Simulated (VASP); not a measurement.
Method: PBE GGA, VASP's PBE PAW potentials (set 64) (plane waves; VASP).

VASP input:

**POSCAR**
```
FeCo
1
    2.7867920000     0.0000000000     0.0000000000
    0.0000000000     2.7867920000     0.0000000000
    0.0000000000     0.0000000000     2.7867920000
Fe Co
1 1
Direct
  0.0000000000   0.0000000000   0.0000000000
  0.5000000000   0.5000000000   0.5000000000
```

KPOINTS_OPT:
```
k-points along high-symmetry lines
10
Line-mode
Reciprocal
  0.000000   0.000000   0.000000 ! GAMMA
  0.000000   0.500000   0.000000 ! X

  0.000000   0.500000   0.000000 ! X
  0.500000   0.500000   0.000000 ! M

  0.500000   0.500000   0.000000 ! M
  0.000000   0.000000   0.000000 ! GAMMA

  0.000000   0.000000   0.000000 ! GAMMA
  0.500000   0.500000   0.500000 ! R

  0.500000   0.500000   0.500000 ! R
  0.000000   0.500000   0.000000 ! X

  0.500000   0.500000   0.500000 ! R
  0.500000   0.500000   0.000000 ! M
```

KPOINTS:
```
Automatic mesh
0
Gamma
16 16 16
0 0 0
```

INCAR:
```
SYSTEM = FeCo
PREC = Accurate
ENCUT = 300
EDIFF = 1E-6
NELM = 100
ALGO = Normal
LREAL = .FALSE.
LASPH = .TRUE.
ISMEAR = 0
SIGMA = 0.05
GGA = PE
LMAXMIX = 4
LWAVE = .FALSE.
LCHARG = .FALSE.
ISIF = 2
ISPIN = 2
LORBIT = 11
```

POTCAR, in this order: Fe Co (PBE.64 set). Program: vasp_std. The INCAR's line for the spin-polarised start is left out here.

Question: What will the output report for the number of irreducible k-points (NKPTS), largest plane-wave count, number of space-group operations, FFT grid (NGX, NGY, NGZ)?

Answer: 
The number of irreducible k-points (NKPTS) comes out as 165. The largest plane-wave count is 280, the number of space-group operations is 48 and the FFT grid (NGX, NGY, NGZ) is 16 × 16 × 16.

The structure comes from a computed database's FeCo entry; how it stands against other phases isn't given here. The cell was not relaxed at this level.
